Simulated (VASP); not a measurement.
A convergence study with VASP on AlSb (space group no. 216 when undisturbed): a few settings are varied, all else stays as given below, so the limit is that of these other settings. One atom is moved off its site, so that forces are finite.

```
AlSb
1.0
    0.00000     3.06079     3.06079
    3.06079     0.00000     3.06079
    3.06079     3.06079     0.00000
Al Sb
1 1
Direct
  0.00472   0.00472   0.00472
  0.25000   0.25000   0.25000
```

Method: PBE GGA, VASP's PBE PAW potentials (set 64) (plane waves; VASP). The last row used: 300 eV cut-off, 7×7×7 Γ-centred mesh, Fermi-Dirac smearing of 0.010 eV, potentials Al Sb.

Unless said otherwise, spin-orbit coupling is left out, though it shifts the bands of the heavy elements here. Gaps are read on the run's mesh, which can miss a band edge.

```
setting        E (eV/atom)  pressure (GPa)  largest force (eV/Å)  gap on the mesh (eV)  irreducible k-points
-------------  -----------  --------------  --------------------  --------------------  --------------------
EDIFF = 1E-01      -4.0934            6.05                 0.450                 1.186                    44
EDIFF = 1E-02      -4.0832            2.91                 0.460                 1.085                    44
EDIFF = 1E-03      -4.0832            2.93                 0.460                 1.085                    44
EDIFF = 1E-04      -4.0834            3.07                 0.460                 1.095                    44
EDIFF = 1E-05      -4.0834            3.04                 0.460                 1.097                    44
EDIFF = 1E-06      -4.0834            3.04                 0.460                 1.097                    44
EDIFF = 1E-07      -4.0834            3.04                 0.460                 1.097                    44
EDIFF = 1E-08      -4.0834            3.04                 0.460                 1.097                    44
EDIFF = 1E-10      -4.0834            3.04                 0.460                 1.097                    44
EDIFF = 1E-12      -4.0834            3.04                 0.460                 1.097                    44
```

At EDIFF = 1E-01 the run stops well before self-consistency, so that row's values are artefacts of the loose threshold. The pressure suffers most: 6.05 GPa, against 3.04 GPa once converged.

Left out are rungs that failed or repeat a setting and relaxations that didn't move; long series are thinned to 24 rows.

The structure is a typed AlSb crystal (space group no. 216). The cell was not relaxed at this level, it is distorted from the ideal structure.
